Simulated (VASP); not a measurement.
A 62-atom supercell of CdTe (zinc blende) holds Cd vacancy with a neighbouring Te vacancy in charge state -2. It is relaxed twice, with the total moment held at 0 and at 2 μB. Calculation: PBE GGA, VASP's PBE PAW potentials (set 64) (plane waves; VASP). Numerical set-up: PREC = Normal, LREAL = Auto, ISYM = 0, NELECT = 560.0, EDIFF = 1E-5, 400 eV cut-off, 1×1×1 Γ-centred mesh, Gaussian smearing of 0.050 eV, potentials Cd Te.

The cell is charged, with a uniform compensating background. The supercell is sampled at Γ alone, which is coarse: total energies, pressure and levels can be off, energies of defects by several tenths of an eV.

**Question.** Which spin state lies lower, and by how much?

**Answer.** The state with 0 μB lies lower, by 0.98 eV.

The cell is a supercell with a defect, built from CdTe (zinc blende).
